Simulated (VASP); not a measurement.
Calculation: PBE GGA, VASP's PBE PAW potentials (set 64) (plane waves; VASP 6.6.1).

Input for VASP

### KPOINTS
```
kpoints
0
gamma
11 11 6
```

**INCAR**
```
# general
SYSTEM =Gd
PREC   =Accurate
ENCUT  =400
LREAL  =.False.
LASPH  =.True.

# electronic loop
EDIFF  =1E-6
NELM   =100
ALGO   =Normal
LMAXMIX=6

# smearing
ISMEAR =1
SIGMA  =0.1

# functional
GGA    =PE

# ions
ISIF   =2

# output
LWAVE  =.False.
LCHARG =.False.
```

### POSCAR
```
Gd
3.5468170
  0.5029867625  -0.8642940981   0.0000000000
  0.5029867625   0.8642940981   0.0000000000
  0.0000000000   0.0000000000   1.6440729815
Gd
2
Direct
  0.3333330000   0.6666670000   0.2500000000
  0.6920380000   0.3587040000   0.7500000000
```

POTCAR, in this order: Gd_3 (PBE.64 set). Program: vasp_std.

### Question
What will the output report for the number of irreducible k-points (NKPTS), number of bands (NBANDS), largest plane-wave count, number of space-group operations, FFT grid (NGX, NGY, NGZ)?

### Answer

The number of irreducible k-points (NKPTS) is 244 and the number of bands (NBANDS) is 13. The largest plane-wave count comes out as 1180, the number of space-group operations is 4 and the FFT grid (NGX, NGY, NGZ) is 24 × 24 × 40.

The crystal is Gd metal in a distorted hcp structure. The cell was not relaxed at this level; it is slightly strained away from hexagonal, and atoms are displaced from their ideal sites. The 4f electrons are frozen in the core of the lanthanide potential, so the 4f levels and their magnetism are missing, and the run is not spin-polarised.
